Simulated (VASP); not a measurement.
An input for the unnamed code (written as the equivalent of a VASP run, and not itself run):

Unnamed-code input:
```yaml
crystal:
  lattice:
    - [0.0069066, 2.7626332, 2.7626332]
    - [2.7695398, 0.0000000, 2.7695398]
    - [2.7626332, 2.7626332, 0.0069066]
  atoms:
    - { symbol: Ca, position: [0.0000000, 0.0000000, 0.0000000] }
kpoints:
  mp_grid: { grid: [10, 10, 10] }
hamiltonian:
  xc: pbe
  pseudopotentials: { kind: paw }
scf:
  occupations: { method: methfessel_paxton, width: 0.1 }
  max_iter: 100
output: { forces: true, stress: true, eigenvalues: true }
```

Task: Translate this input to VASP (INCAR, KPOINTS, POSCAR, choice of POTCAR).

Result: Several could match; the one computed here: 
### KPOINTS
```
Automatic mesh
0
Gamma
10 10 10
0 0 0
```

### POSCAR
```
Ca
1
    0.0069065829     2.7626331733     2.7626331733
    2.7695397562     0.0000000000     2.7695397562
    2.7626331733     2.7626331733     0.0069065829
Ca
1
Direct
  0.0000000000   0.0000000000   0.0000000000
```

INCAR:
```
SYSTEM = Ca
PREC = Accurate
ENCUT = 480
EDIFF = 1E-7
NELM = 100
ALGO = Normal
LREAL = .FALSE.
LASPH = .TRUE.
ISMEAR = 1
SIGMA = 0.1
GGA = PE
LWAVE = .FALSE.
LCHARG = .FALSE.
ISIF = 2
```

POTCAR, in this order: Ca_sv (PBE.64 set). Program: vasp_std.

The two are equivalent in intent, not identical: each code has its own PAW files, so the cut-off isn't converted (ENCUT is set for VASP's; basis.ecutwfc is left out, and the unnamed code then takes the one that its files recommend); the unnamed code stops its SCF on the density residual and VASP on the energy change (EDIFF).

The compound is Ca in the fcc structure. This cell was strained or had an atom moved on purpose.
